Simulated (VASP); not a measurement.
Level of theory: PBE GGA, VASP's PBE PAW potentials (set 64) (plane waves; VASP).

Input for VASP

KPOINTS:
```
Automatic mesh
0
Gamma
11 11 6
0 0 0
```

File POSCAR:
```
Tm
5.5545180
  0.3101655265  -0.5670443412   0.0000000000
  0.3101655265   0.5670443412   0.0000000000
  0.0000000000   0.0000000000   1.0000000000
Tm
2
Cart
  0.3101655265   0.1890151584   0.2500000000
  0.3137144405  -0.1890151584   0.7500000000
```

### INCAR
```
LCHARG = .FALSE.
LWAVE = .FALSE.
ALGO = Normal
SYSTEM = Tm
ISIF = 2   ! forces and stress, cell fixed
NELM = 100
ISYM = 0
SIGMA = 0.1   ! width (eV)
PREC = Accurate
LMAXMIX = 6   ! l cut-off of mixed one-centre charges
GGA = PE
LREAL = .FALSE.   ! projection in real space or not
ENCUT = 400   ! plane-wave cut-off (eV)
EDIFF = 1E-6   ! SCF stop (eV)
LASPH = .TRUE.
ISMEAR = 1   ! Methfessel-Paxton
```

POTCAR, in this order: Tm_3 (PBE.64 set). Program: vasp_std.

Output of the run:

**OSZICAR**
```
       N       E                     dE             d eps       ncg     rms          rms(c)
DAV:   1     0.531917344187E+02    0.53192E+02   -0.75129E+03  9552   0.109E+03
DAV:   2    -0.502419639566E+01   -0.58216E+02   -0.57161E+02  9952   0.346E+02
DAV:   3    -0.882298766121E+01   -0.37988E+01   -0.35125E+01 15677   0.547E+01
DAV:   4    -0.892632194651E+01   -0.10333E+00   -0.10071E+00 15112   0.758E+00
DAV:   5    -0.892747896061E+01   -0.11570E-02   -0.11556E-02 13426   0.719E-01    0.237E+01
DAV:   6    -0.892279868200E+01    0.46803E-02   -0.32950E-02 14780   0.218E+00    0.141E+01
DAV:   7    -0.893600285378E+01   -0.13204E-01   -0.58016E-02 14266   0.281E+00    0.381E-01
DAV:   8    -0.893575446817E+01    0.24839E-03   -0.33441E-03 12270   0.529E-01    0.924E-02
DAV:   9    -0.893576979329E+01   -0.15325E-04   -0.25745E-04 15600   0.167E-01    0.306E-02
DAV:  10    -0.893576261813E+01    0.71752E-05   -0.26487E-05 13565   0.521E-02    0.358E-02
DAV:  11    -0.893576331152E+01   -0.69339E-06   -0.22921E-06  8820   0.148E-02
   1 F= -.89357633E+01 E0= -.89360249E+01  d E =0.784779E-03
```

OUTCAR:
```
------------------------ aborting loop because EDIFF is reached ----------------------------------------
  FORCE on cell =-STRESS in cart. coord.  units (eV):
  Direction    XX          YY          ZZ          XY          YZ          ZX
  --------------------------------------------------------------------------------------
  Total        0.9411456     -0.4888823     -0.0809801     -0.0234760     -0.0000042      0.0000017
  in kB       25.0142642    -12.9937713     -2.1523324     -0.6239581     -0.0001127      0.0000461
  external PRESSURE =       3.2893868 kB  Pullay stress =       0.0000000 kB
  volume of cell :       60.28
      direct lattice vectors                 reciprocal lattice vectors
     1.722820000 -3.149658000  0.000000000     0.290221846 -0.158747394  0.000000000
     1.722820000  3.149658000  0.000000000     0.290221846  0.158747394  0.000000000
     0.000000000  0.000000000  5.554518000     0.000000000  0.000000000  0.180033623
 POSITION                                       TOTAL-FORCE (eV/Angst)
 -----------------------------------------------------------------------------------
      1.72282      1.04989      1.38863         0.028882     -0.070730     -0.000001
      1.74253     -1.04989      4.16589        -0.028882      0.070730      0.000001
 -----------------------------------------------------------------------------------
    total drift:                                0.000248      0.000019     -0.000001
  FREE ENERGIE OF THE ION-ELECTRON SYSTEM (eV)
  ---------------------------------------------------
  free  energy   TOTEN  =        -8.9357633115 eV

  energy  without entropy=       -8.9365480909  energy(sigma->0) =       -8.93602490
```
(Selected blocks of OUTCAR.)

The 4f electrons are frozen in the core of the lanthanide potential, so 4f levels and their magnetism are missing.

The crystal is Tm in a distorted hcp structure: the cell is compressed along x and stretched along y, so it is no longer hexagonal and the stress differs between the two directions. The cell was not relaxed at this level, and atoms are displaced from their ideal sites. The run is one of a series of settings (ISYM = 0 against the base run), some of them coarse on purpose.
